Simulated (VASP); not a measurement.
All values below come from PBE GGA, VASP's PBE PAW potentials (set 64) (plane waves; VASP).

Input for VASP

**KPOINTS**
```
Automatic mesh
0
Gamma
1 1 1
0 0 0
```

File POSCAR:
```
Ga37N35
1
    4.8683178927    -8.4321738171     0.0000000000
    4.8683178927     8.4321738171     0.0000000000
    0.0000000000     0.0000000000    10.5562839806
Ga N
37 35
Direct
  0.2220585604   0.1108026352   0.2470495878
  0.1092923511   0.2211254346   0.0021449633
  0.2152753222   0.1080072415   0.7535268800
  0.1087811954   0.2209721869   0.5022566936
  0.2218595587   0.4441784935   0.2469674874
  0.1117582275   0.5564788307   0.0023874283
  0.2153385718   0.4404624317   0.7535705162
  0.1121948090   0.5572053888   0.5002054475
  0.2224376490   0.7777062744   0.2494067269
  0.1119225089   0.8884513900   0.0024030300
  0.2225451324   0.7777763094   0.7518079365
  0.1123853016   0.8881458241   0.5002611928
  0.5558244842   0.1108981886   0.2469676843
  0.4385496762   0.2100848074   0.9893402975
  0.5596548520   0.1080670490   0.7536463969
  0.4262815281   0.1854711762   0.5213496114
  0.5551411354   0.4442467554   0.1750685661
  0.4384773011   0.5617624909   0.9893160533
  0.5576381547   0.4454484730   0.3986540172
  0.5560393935   0.4446996450   0.7557814182
  0.4260615031   0.5740112430   0.5211918539
  0.5558575111   0.7780531575   0.2468995703
  0.4437133367   0.8884891128   0.0023385063
  0.5596985371   0.7848898065   0.7535927449
  0.4432535931   0.8882108474   0.5000983100
  0.8889509439   0.1110400972   0.2506307171
  0.7789120183   0.2212604494   0.0022547450
  0.8890408238   0.1111665644   0.7521633972
  0.7793077825   0.2211479824   0.5024608761
  0.8891566454   0.4442925889   0.2470353141
  0.7898388957   0.5616892118   0.9896164485
  0.8923593847   0.4405350737   0.7539536316
  0.8154285601   0.5743717330   0.5217929206
  0.8893922037   0.7781859304   0.2470856460
  0.7790254975   0.8910376908   0.0023261958
  0.8925203832   0.7852326718   0.7539672670
  0.7793546816   0.8914283035   0.5024377800
  0.2237163814   0.1131243476   0.4379399790
  0.1113457966   0.2221426960   0.1905478010
  0.2173932026   0.1084845054   0.9386275941
  0.1104559221   0.2218294107   0.6883377218
  0.2235859005   0.4437103757   0.4378369377
  0.1111992884   0.5556060749   0.1904651032
  0.2173465886   0.4420154161   0.9386398755
  0.1115619953   0.5560815628   0.6869340661
  0.2225604113   0.7778138565   0.4380825321
  0.1113977954   0.8887631856   0.1904666292
  0.2224611171   0.7777456640   0.9393608930
  0.1117170034   0.8886614453   0.6869228891
  0.5566382832   0.1132567737   0.4378950853
  0.4399085088   0.2129699894   0.1786927794
  0.5581128494   0.1086158264   0.9386718814
  0.4434255342   0.2198359488   0.7004656846
  0.4397577920   0.5600517425   0.1786091443
  0.5556709406   0.4445303210   0.9482580458
  0.4434565613   0.5568940374   0.7003800897
  0.5566407746   0.7765682942   0.4378749430
  0.4445233770   0.8888054437   0.1904205171
  0.5582615871   0.7828238780   0.9386415136
  0.4442224814   0.8887233660   0.6867704933
  0.8889900598   0.1110994528   0.4388194389
  0.7778116297   0.2223010074   0.1905647153
  0.8890386426   0.1111833023   0.9395321980
  0.7783801570   0.2219937921   0.6885418914
  0.8871087792   0.4437730675   0.4379554474
  0.7866355931   0.5599949589   0.1790865052
  0.8915136056   0.4421916174   0.9389704532
  0.7809668222   0.5572286140   0.7009506799
  0.8872760015   0.7766765543   0.4380123784
  0.7778517141   0.8886761020   0.1905839919
  0.8916799724   0.7828356632   0.9389632391
  0.7784429162   0.8897182155   0.6885650021
```

**INCAR**
```
SYSTEM = Ga37N35
PREC = Normal; ENCUT = 400; LREAL = Auto
LASPH = .TRUE.; ISYM = 0; NELECT = 283.0
EDIFF = 1E-6; NELM = 100; NELMIN = 4
ALGO = Fast; LMAXMIX = 4
ISMEAR = 0; SIGMA = 0.05
GGA = PE
ISPIN = 2; MAGMOM = 72*0.0139; NUPDOWN = 1
LWAVE = .TRUE.; LCHARG = .FALSE.; LORBIT = 11
LHYPERFINE = .TRUE.
```

POTCAR, in this order: Ga N (PBE.64 set). Program: vasp_gam. Read from the step before: WAVECAR.

Output of the run:

OSZICAR:
```
       N       E                     dE             d eps       ncg     rms          rms(c)
DAV:   1    -0.433616149511E+03   -0.43362E+03   -0.23102E-05   920   0.135E-02    0.703E-03
RMM:   2    -0.433616147441E+03    0.20704E-05   -0.95046E-06   646   0.467E-03    0.137E-03
RMM:   3    -0.433616147626E+03   -0.18525E-06   -0.32937E-06   621   0.290E-03    0.137E-03
RMM:   4    -0.433616147594E+03    0.32120E-07   -0.34499E-07   485   0.116E-03
   1 F= -.43361615E+03 E0= -.43361615E+03  d E =-.114285E-14  mag=     1.0000
```

OUTCAR:
```
------------------------ aborting loop because EDIFF is reached ----------------------------------------
  FORCE on cell =-STRESS in cart. coord.  units (eV):
  Direction    XX          YY          ZZ          XY          YZ          ZX
  --------------------------------------------------------------------------------------
  Total      -19.1358394    -18.8741762    -18.0474833     -0.0495807     -0.0932260      0.1295996
  in kB      -35.3751720    -34.8914524    -33.3631995     -0.0916567     -0.1723408      0.2395824
  external PRESSURE =     -34.5432746 kB  Pullay stress =       0.0000000 kB
  volume of cell :      866.68
      direct lattice vectors                 reciprocal lattice vectors
     4.868317893 -8.432173817  0.000000000     0.102704879 -0.059296690  0.000000000
     4.868317893  8.432173817  0.000000000     0.102704879  0.059296690  0.000000000
     0.000000000  0.000000000 10.556283981     0.000000000  0.000000000  0.094730305
 POSITION                                       TOTAL-FORCE (eV/Angst)
 -----------------------------------------------------------------------------------
      1.62047     -0.93813      2.60793         0.001996      0.000166     -0.000246
      1.60858      0.94300      0.02264         0.013295      0.003123      0.009388
      1.57384     -0.90450      7.95444         0.007505     -0.016905      0.008831
      1.60534      0.94601      5.30196        -0.008488     -0.000082     -0.004447
      3.24248      1.87463      2.60706         0.000872     -0.000605     -0.007020
      3.25319      3.74996      0.02520        -0.004834      0.006601      0.003181
      3.19265      1.89828      7.95490         0.004251      0.007758      0.005917
      3.25885      3.75241      5.28031        -0.002067      0.010399     -0.002946
      4.86902      4.68212      2.63281        -0.000003     -0.002774      0.001502
      4.87014      6.54783      0.02537        -0.011786      0.005709      0.001855
      4.86988      4.68181      7.93630         0.004929     -0.004280     -0.007214
      4.87090      6.54135      5.28090         0.005328      0.006321     -0.008386
      3.24582     -3.75170      2.60706        -0.004177      0.002401      0.000728
      3.15776     -1.92646     10.44376        -0.009800      0.004127      0.002532
      3.25068     -3.80787      7.95571         0.000674     -0.004645     -0.007366
      2.97821     -2.03055      5.50351        -0.003885      0.002231     -0.002570
      4.86534     -0.93508      1.84807        -0.002613     -0.004387      0.005204
      4.86949      1.03956     10.44350        -0.003730     -0.002952     -0.001566
      4.88334     -0.94600      4.20831        -0.015523      0.008529     -0.021073
      4.87192     -0.93884      7.97824         0.004413     -0.004272      0.004138
      4.86867      1.24754      5.50185         0.001222      0.001045      0.020240
      6.49390      1.87359      2.60634        -0.008704     -0.000094      0.001743
      6.48559      3.75043      0.02469         0.004167     -0.012406     -0.000069
      6.54588      1.89885      7.95514         0.009232      0.004599      0.002374
      6.48199      3.75196      5.27918        -0.001965      0.005650     -0.005164
      4.86827     -6.55948      2.64573         0.004537      0.001932      0.007714
      4.86916     -4.70221      0.02380         0.007199      0.009107      0.003166
      4.86933     -6.55917      7.94005        -0.007352      0.007267     -0.025561
      4.87054     -4.70650      5.30412        -0.002504     -0.008454      0.008470
      6.49165     -3.75117      2.60777         0.004974     -0.003235     -0.004546
      6.57967     -1.92380     10.44667         0.021395     -0.013815     -0.003366
      6.48895     -3.80986      7.95895         0.007690      0.011057      0.000530
      6.76599     -2.03263      5.50819        -0.006077      0.001526      0.011083
      8.11830     -0.93771      2.60831         0.001860     -0.003802     -0.001828
      8.13040      0.94451      0.02456        -0.010610     -0.008596     -0.002831
      8.16784     -0.90467      7.95909        -0.000182      0.000900     -0.006901
      8.13390      0.94502      5.30388         0.000799     -0.001435      0.015726
      1.63985     -0.93253      4.62302        -0.000858      0.001544     -0.002204
      1.62353      0.93426      2.01148        -0.001226      0.002060     -0.006246
      1.58648     -0.91834      9.90842         0.003316     -0.002056     -0.007158
      1.61767      0.93912      7.26629        -0.001982      0.000225      0.016715
      3.24861      1.85613      4.62193        -0.007833      0.000510      0.000073
      3.24622      3.74732      2.01060        -0.003691     -0.000059     -0.004525
      3.20998      1.89445      9.90855        -0.006847     -0.010583     -0.003792
      3.25030      3.74827      7.25147         0.000053     -0.005939      0.002839
      4.87014      4.68199      4.62452        -0.000035     -0.004505     -0.008174
      4.86910      6.55488      2.01062        -0.004049      0.005655     -0.002050
      4.86932      4.68226      9.91616         0.000941      0.001322      0.011943
      4.87016      6.55133      7.25135        -0.000706      0.007468      0.008695
      3.26126     -3.73867      4.62254        -0.001112      0.000920     -0.005884
      3.17842     -1.91359      1.88633         0.007064      0.001834     -0.010948
      3.24585     -3.79024      9.90889         0.001039     -0.002156      0.000143
      3.22897     -1.88535      7.39431        -0.008793      0.002398      0.002553
      4.86739      1.01434      1.88545         0.008192     -0.003726     -0.004165
      4.86930     -0.93716     10.01008        -0.007843      0.000470      0.012153
      4.87002      0.95652      7.39341        -0.010172      0.010649     -0.007638
      6.49049      1.85447      4.62233        -0.000201      0.000168     -0.011542
      6.49107      3.74626      2.01013         0.005469      0.001038     -0.003484
      6.52883      1.89355      9.90857         0.001751      0.009780      0.003319
      6.48920      3.74811      7.24974         0.000518      0.001650      0.016359
      4.86875     -6.55931      4.63230         0.007283      0.000471     -0.003313
      4.86887     -4.68416      2.01166        -0.000800     -0.004664     -0.003073
      4.86940     -6.55901      9.91797         0.002723     -0.000230      0.020526
      4.87014     -4.69155      7.26844        -0.003566     -0.002948      0.013255
      6.47916     -3.73828      4.62318         0.004106     -0.003807     -0.004972
      6.55583     -1.91107      1.89049         0.001586      0.000220     -0.004386
      6.49290     -3.78876      9.91204        -0.005348     -0.004038      0.000633
      6.51476     -1.88660      7.39943         0.000367     -0.008891     -0.014354
      8.10065     -0.93259      4.62378         0.002763     -0.002804     -0.010909
      8.11319      0.93449      2.01186         0.005013     -0.000712      0.000958
      8.15207     -0.91779      9.91196         0.007533     -0.001777      0.004024
      8.12114      0.93829      7.26869         0.003304      0.002802      0.003404
 -----------------------------------------------------------------------------------
    total drift:                                0.081149     -0.065049     -0.082293
  FREE ENERGIE OF THE ION-ELECTRON SYSTEM (eV)
  ---------------------------------------------------
  free  energy   TOTEN  =      -433.6161475939 eV

  energy  without entropy=     -433.6161475939  energy(sigma->0) =     -433.61614759

 total charge

# of ion       s       p       d       tot
------------------------------------------
    1        0.977   1.333   0.358   2.668
    2        0.981   1.342   0.360   2.682
    3        0.987   1.358   0.367   2.713
    4        0.978   1.328   0.355   2.661
    5        0.977   1.333   0.358   2.668
    6        0.983   1.349   0.363   2.695
    7        0.987   1.358   0.367   2.712
    8        0.993   1.325   0.347   2.666
    9        0.981   1.347   0.363   2.691
   10        0.983   1.349   0.363   2.695
   11        0.978   1.318   0.349   2.645
   12        0.993   1.326   0.348   2.667
...
```
(Selected blocks of OUTCAR.)

At this cut-off the stress carries a Pulay error, which pulls relaxed volumes low. The cell is charged, with a uniform compensating background.  The supercell is sampled at Γ alone, which is coarse: total energies, pressure and levels can be off, energies of defects by several tenths of an eV.

The cell is a supercell with a defect, built from GaN (wurtzite): Ga_N, charge +3.
